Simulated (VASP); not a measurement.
All values below come from PBE GGA, VASP's PBE PAW potentials (set 64) (plane waves; VASP).

VASP input:

File POSCAR:
```
N in layer 4 of a Ge(100) film
1
    8.1458700000     0.0000000000     0.0000000000
    0.0000000000     8.1458700000     0.0000000000
    0.0000000000     0.0000000000    31.3220000000
Ge N H
43 1 16
Direct
  0.9998946440   0.9989751306   0.2714196274
  0.2517697251   0.9987746325   0.3162762081
  0.2507151719   0.2500589223   0.3619805485
  0.9999414914   0.2500129702   0.4079464249
  0.0000250544   0.9999945015   0.4542362439
  0.2417105157   0.0073667500   0.5033399029
  0.2191441615   0.2502950104   0.5546222517
  0.0001116390   0.0292569796   0.6316394381
  0.2452935796   0.0077765592   0.6812087015
  0.2501834361   0.2499383668   0.7292471854
  0.9998849492   0.5011446322   0.2714245515
  0.2517688639   0.5011870715   0.3162537238
  0.2551310687   0.7499341499   0.3635140222
  0.0000240719   0.7501685090   0.4078015001
  0.9998730925   0.5001497087   0.4542224096
  0.2417746662   0.4933522462   0.5033440931
  0.2501669835   0.7504478514   0.5460096596
  0.0002286810   0.7503168791   0.5910833738
  0.0002387624   0.4709173696   0.6315936945
  0.2454178745   0.4920063044   0.6812123446
  0.2372801468   0.7499776351   0.7239396793
  0.4998830248   0.0003187578   0.2705447591
  0.7478660018   0.9987587164   0.3162778110
  0.7491097045   0.2500414284   0.3619810494
  0.4999162643   0.2499307884   0.4087864504
  0.4998750942   0.0098602535   0.4585934197
  0.7581172996   0.0070742499   0.5033787197
  0.7813878695   0.2499704595   0.5544863981
  0.5006026892   0.2499816071   0.5934249922
  0.5002698192   0.9997761721   0.6382655883
  0.7553725920   0.0082177321   0.6811925377
  0.7501518066   0.2500086410   0.7292822752
  0.4998763773   0.4998147256   0.2705533984
  0.7479219067   0.5012814782   0.3162972428
  0.7445714440   0.7501047730   0.3635971918
  0.4997511287   0.7498730032   0.4136047958
  0.5001750173   0.4897879967   0.4586865354
  0.7584409811   0.4931749269   0.5034523750
  0.7503432005   0.7501779066   0.5461090553
  0.5004912252   0.7501570175   0.5920750785
  0.5003598947   0.5001120465   0.6382182137
  0.7555407104   0.4917957680   0.6811807437
  0.7634863542   0.7500114228   0.7237189940
  0.9995669689   0.2497311617   0.5938038237
  0.9998865522   0.1508921419   0.2408864705
  0.9999453718   0.8490549819   0.2406281340
  0.4000447980   0.2500914077   0.7594538856
  0.0991044321   0.2500323592   0.7591074575
  0.9999458293   0.6510251506   0.2406222892
  0.9998796363   0.3491856500   0.2408999022
  0.3966901949   0.7499701557   0.7517074083
  0.1011826848   0.7499637040   0.7583799501
  0.4999672218   0.1515791416   0.2402641786
  0.4999330685   0.8490761040   0.2404471305
  0.9008591836   0.2500587375   0.7592110829
  0.6000685775   0.2501365159   0.7593462595
  0.4999303887   0.6510053325   0.2404372850
  0.4999756943   0.3484929332   0.2402757423
  0.8990271932   0.7499431296   0.7583901892
  0.6035862192   0.7499343413   0.7513926012
```

File KPOINTS:
```
Regular mesh
0
G
  3 3 1
0 0 0
```

INCAR:
```
SYSTEM = N in layer 4 of a Ge(100) film
PREC = Normal; ENCUT = 450; LREAL = Auto
LASPH = .True.; SYMPREC = 1E-4
EDIFF = 1E-6; NELM = 100; NELMIN = 4
ALGO = Normal; LMAXMIX = 4
ISMEAR = 0; SIGMA = 0.05
GGA = PE
ISPIN = 2; MAGMOM = 60*0.0167; NUPDOWN = 1
LWAVE = .False.; LCHARG = .False.; LORBIT = 11
LVHAR = .True.
DIPOL = 0.5 0.5 0.5
LDIPOL = .True.; IDIPOL = 3
```

POTCAR, in this order: Ge N H (PBE.64 set). Program: vasp_std. Read from the step before: WAVECAR.

Question: What will the output report for the number of irreducible k-points (NKPTS), largest plane-wave count, number of space-group operations, FFT grid (NGX, NGY, NGZ)?

Answer: 
```json
{
 "number of irreducible k-points (NKPTS)": "5",
 "largest_plane_wave_count": "45112",
 "number_of_space_group_operations": "1",
 "FFT grid (NGX, NGY, NGZ)": "42 × 42 × 168"
}
```

The cell is a thin slab with vacuum, built from Ge (diamond).
